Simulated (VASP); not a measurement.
Computed with r2SCAN meta-GGA, VASP's PBE PAW potentials (set 64) (plane waves; VASP).

The input files of a VASP run:

**KPOINTS**
```
Regular mesh
0
gamma
 8 8 8
```

### INCAR
```
ALGO=Normal
EDIFF=1E-6
EDIFFG=-0.02
ENCUT=520
IBRION=2
ISIF=3
ISMEAR=0
LASPH=.True.
LCHARG=.False.
LMIXTAU=.True.
LREAL=.False.
LWAVE=.False.
METAGGA=R2SCAN
NELM=100
NSW=60
PREC=Accurate
SIGMA=0.05
SYSTEM=Be2C
```

File POSCAR:
```
Be2C
1
   -0.0000000000     2.1548231991     2.1548231991
    2.1548231991     0.0000000000     2.1548231991
    2.1548231991     2.1548231991    -0.0000000000
Be C
2 1
Direct
  0.2500000000   0.2500000000   0.2500000000
  0.7500000000   0.7500000000   0.7500000000
  1.0000000000   0.0000000000   0.0000000000
```

POTCAR, in this order: Be C (PBE.64 set). Program: vasp_std.

Output

File OUTCAR:
```
 ion  position               nearest neighbor table
   1  0.250  0.250  0.250-   3 1.87   3 1.87   3 1.87   3 1.87   2 2.15   2 2.15   2 2.15   2 2.15
                             2 2.15   2 2.15
   2  0.750  0.750  0.750-   3 1.87   3 1.87   3 1.87   3 1.87   1 2.15   1 2.15   1 2.15   1 2.15
                             1 2.15   1 2.15
   3  0.000  0.000  0.000-   2 1.87   2 1.87   2 1.87   1 1.87   2 1.87   1 1.87   1 1.87   1 1.87
  LATTYP: Found a face centered cubic cell.
 ALAT       =     4.3096463982
 Subroutine PRICEL returns:
 Original cell was already a primitive cell.
 Subroutine GETGRP returns: Found 48 space group operations
The static configuration has the point symmetry O_h .
The dynamic configuration has the point symmetry O_h .
 Subroutine INISYM returns: Found 48 space group operations
 Subroutine IBZKPT returns following result:
 Found     29 irreducible k-points:

 Following reciprocal coordinates:
            Coordinates               Weight
  0.000000  0.000000  0.000000      1.000000
  0.125000  0.000000  0.000000      8.000000
  0.250000  0.000000  0.000000      8.000000
  0.375000  0.000000  0.000000      8.000000
  0.500000  0.000000  0.000000      4.000000
  0.125000  0.125000  0.000000      6.000000
  0.250000  0.125000  0.000000     24.000000
  0.375000  0.125000  0.000000     24.000000
  0.500000  0.125000  0.000000     24.000000
 -0.375000  0.125000  0.000000     24.000000
 -0.250000  0.125000  0.000000     24.000000
 -0.125000  0.125000  0.000000     12.000000
  0.250000  0.250000  0.000000      6.000000
  0.375000  0.250000  0.000000     24.000000
  0.500000  0.250000  0.000000     24.000000
 -0.375000  0.250000  0.000000     24.000000
 -0.250000  0.250000  0.000000     12.000000
  0.375000  0.375000  0.000000      6.000000
  0.500000  0.375000  0.000000     24.000000
 -0.375000  0.375000  0.000000     12.000000
  0.500000  0.500000  0.000000      3.000000
  0.375000  0.250000  0.125000     24.000000
  0.500000  0.250000  0.125000     48.000000
 -0.375000  0.250000  0.125000     24.000000
  0.500000  0.375000  0.125000     24.000000
 -0.375000  0.375000  0.125000     48.000000
 -0.250000  0.375000  0.125000     24.000000
 -0.375000  0.500000  0.125000     12.000000
 -0.250000  0.500000  0.250000      6.000000
   k-points           NKPTS =     29   k-points in BZ     NKDIM =     29   number of bands    NBANDS=      8
   number of dos      NEDOS =    301   number of ions     NIONS =      3
   total plane-waves  NPLWV =  13824
   dimension x,y,z NGX =    24 NGY =   24 NGZ =   24
   dimension x,y,z NGXF=    48 NGYF=   48 NGZF=   48
   ions per type =               2   1
   PREC   = accura    normal or accurate (medium, high low for compatibility)
   ISTART =      0    job   : 0-new  1-cont  2-samecut
   ICHARG =      2    charge: 1-file 2-atom 10-const
   ISPIN  =      1    spin polarized calculation?
   LNONCOLLINEAR =      F non collinear calculations
   LSORBIT =      F    spin-orbit coupling
   INIWAV =      1    electr: 0-lowe 1-rand  2-diag
   ENCUT  =  520.0 eV  38.22 Ry    6.18 a.u.   5.67  5.67  5.67*2*pi/ulx,y,z
   NELM   =    100;   NELMIN=  2; NELMDL= -5     # of ELM steps
   EDIFF  = 0.1E-05   stopping-criterion for ELM
   LREAL  =      F    real-space projection
   NLSPLINE    = F    spline interpolate recip. space projectors
   LMAXMIX     =    2 max onsite mixed and CHGCAR
   VOSKOWN=      0    Vosko Wilk Nusair interpolation
   EDIFFG = -.2E-01   stopping-criterion for IOM
   NSW    =     60    number of steps for IOM
   NBLOCK =      1;   KBLOCK =     60    inner block; outer block
   IBRION =      2    ionic relax: 0-MD 1-quasi-New 2-CG
   NFREE  =      1    steps in history (QN), initial steepest desc. (CG)
   ISIF   =      3    stress and relaxation
   ISYM   =      2    0-nonsym 1-usesym 2-fastsym
...
```

File OSZICAR:
```
       N       E                     dE             d eps       ncg     rms          rms(c)
DAV:   1     0.381962991806E+01    0.38196E+01   -0.43597E+03   464   0.971E+02
DAV:   2    -0.212699822884E+02   -0.25090E+02   -0.23220E+02   768   0.131E+02
DAV:   3    -0.216498921006E+02   -0.37991E+00   -0.36999E+00   560   0.174E+01
DAV:   4    -0.216511536547E+02   -0.12616E-02   -0.12616E-02   728   0.104E+00
DAV:   5    -0.216511546249E+02   -0.97023E-06   -0.97023E-06   552   0.161E-02    0.521E+00
DAV:   6    -0.193102852818E+02    0.23409E+01   -0.31838E+00   608   0.121E+01    0.293E+00
DAV:   7    -0.193250904462E+02   -0.14805E-01   -0.48688E-01   560   0.488E+00    0.860E-01
DAV:   8    -0.193059681588E+02    0.19122E-01   -0.38785E-01   528   0.538E+00    0.128E+00
DAV:   9    -0.194611072770E+02   -0.15514E+00   -0.97619E-02   496   0.318E+00    0.132E-01
DAV:  10    -0.194677160847E+02   -0.66088E-02   -0.11098E-02   496   0.948E-01    0.141E-01
DAV:  11    -0.194673128166E+02    0.40327E-03   -0.14589E-04   624   0.126E-01    0.130E-01
DAV:  12    -0.194684359949E+02   -0.11232E-02   -0.75855E-04   464   0.304E-01    0.324E-02
DAV:  13    -0.194685731994E+02   -0.13720E-03   -0.37536E-05   680   0.676E-02    0.288E-02
DAV:  14    -0.194685795254E+02   -0.63260E-05   -0.77031E-07   432   0.875E-03    0.296E-02
DAV:  15    -0.194685745142E+02    0.50112E-05   -0.19294E-06   512   0.154E-02    0.875E-03
DAV:  16    -0.194685722299E+02    0.22843E-05   -0.19372E-06   336   0.111E-02    0.110E-03
DAV:  17    -0.194685736886E+02   -0.14587E-05   -0.10776E-07   232   0.353E-03    0.717E-04
DAV:  18    -0.194685723142E+02    0.13744E-05   -0.16968E-08   232   0.160E-03    0.295E-04
DAV:  19    -0.194685732387E+02   -0.92447E-06   -0.65894E-09   232   0.100E-03
   1 F= -.19468573E+02 E0= -.19468573E+02  d E =-.194686E+02
       N       E                     dE             d eps       ncg     rms          rms(c)
DAV:   1    -0.194719105459E+02   -0.33382E-02   -0.60443E-02   560   0.228E+00    0.255E-01
DAV:   2    -0.194703256968E+02    0.15848E-02   -0.95689E-03   528   0.627E-01    0.811E-02
DAV:   3    -0.194705635977E+02   -0.23790E-03   -0.70158E-04   480   0.270E-01    0.311E-02
DAV:   4    -0.194705237017E+02    0.39896E-04   -0.30602E-04   496   0.131E-01    0.142E-02
DAV:   5    -0.194706185689E+02   -0.94867E-04   -0.96995E-05   472   0.666E-02    0.493E-03
DAV:   6    -0.194705894621E+02    0.29107E-04   -0.37810E-06   480   0.282E-02    0.120E-03
DAV:   7    -0.194706026355E+02   -0.13173E-04   -0.10141E-06   312   0.113E-02    0.385E-04
DAV:   8    -0.194705945964E+02    0.80391E-05   -0.17400E-07   232   0.433E-03    0.532E-04
DAV:   9    -0.194705965845E+02   -0.19880E-05   -0.70201E-08   232   0.202E-03    0.115E-04
DAV:  10    -0.194705961093E+02    0.47519E-06   -0.56435E-09   232   0.792E-04
   2 F= -.19470596E+02 E0= -.19470596E+02  d E =-.202287E-02
       N       E                     dE             d eps       ncg     rms          rms(c)
DAV:   1    -0.194707799189E+02   -0.18333E-03   -0.22980E-03   560   0.446E-01    0.496E-02
DAV:   2    -0.194707198997E+02    0.60019E-04   -0.36047E-04   528   0.122E-01    0.158E-02
DAV:   3    -0.194707121933E+02    0.77063E-05   -0.26030E-05   480   0.522E-02    0.607E-03
DAV:   4    -0.194707261673E+02   -0.13974E-04   -0.11495E-05   496   0.254E-02    0.276E-03
DAV:   5    -0.194707141923E+02    0.11975E-04   -0.34940E-06   344   0.129E-02    0.696E-04
DAV:   6    -0.194707207815E+02   -0.65892E-05   -0.18932E-07   232   0.605E-03    0.292E-04
DAV:   7    -0.194707178556E+02    0.29258E-05   -0.54595E-08   232   0.272E-03    0.137E-04
DAV:   8    -0.194707193219E+02   -0.14662E-05   -0.14041E-08   232   0.896E-04    0.131E-04
DAV:   9    -0.194707190137E+02    0.30816E-06   -0.51546E-09   232   0.628E-04
   3 F= -.19470719E+02 E0= -.19470719E+02  d E =-.214578E-02
```

### OUTCAR
```
------------------------ aborting loop because EDIFF is reached ----------------------------------------
  FORCE on cell =-STRESS in cart. coord.  units (eV):
  Direction    XX          YY          ZZ          XY          YZ          ZX
  --------------------------------------------------------------------------------------
  Total       -0.0022552     -0.0022552     -0.0022552     -0.0000000     -0.0000000      0.0000000
  in kB       -0.1782540     -0.1782540     -0.1782540     -0.0000000     -0.0000000      0.0000000
  external PRESSURE =      -0.1782540 kB  Pullay stress =       0.0000000 kB
  volume of cell :       20.27
      direct lattice vectors                 reciprocal lattice vectors
     0.000000000  2.164081032  2.164081032    -0.231044953  0.231044953  0.231044953
     2.164081032 -0.000000000  2.164081032     0.231044953 -0.231044953  0.231044953
     2.164081032  2.164081032  0.000000000     0.231044953  0.231044953 -0.231044953
 POSITION                                       TOTAL-FORCE (eV/Angst)
 -----------------------------------------------------------------------------------
      1.08204      1.08204      1.08204        -0.000000      0.000000      0.000000
      3.24612      3.24612      3.24612         0.000000     -0.000000      0.000000
      0.00000      0.00000      0.00000         0.000000     -0.000000     -0.000000
 -----------------------------------------------------------------------------------
    total drift:                               -0.000000      0.000000      0.000000
  FREE ENERGIE OF THE ION-ELECTRON SYSTEM (eV)
  ---------------------------------------------------
  free  energy   TOTEN  =       -19.4707190137 eV

  energy  without entropy=      -19.4707190137  energy(sigma->0) =      -19.47071901

 reached required accuracy - stopping structural energy minimisation
```
(Selected blocks of OUTCAR.)

**CONTCAR**
```
Be2C
   1.00000000000000
     0.0000000000000000    2.1640810316410102    2.1640810316410102
     2.1640810316410102   -0.0000000000000000    2.1640810316410102
     2.1640810316410102    2.1640810316410102    0.0000000000000000
  Be              C
     2     1
Direct
     0.2500000000000000    0.2500000000000000    0.2500000000000000
     0.7500000000000000    0.7500000000000000    0.7500000000000000
     0.0000000000000000    0.0000000000000000    0.0000000000000000
```

The compound is Be2C in the antifluorite structure. This run relaxes it. Symmetry was kept, so distortions that lower it aren't found.
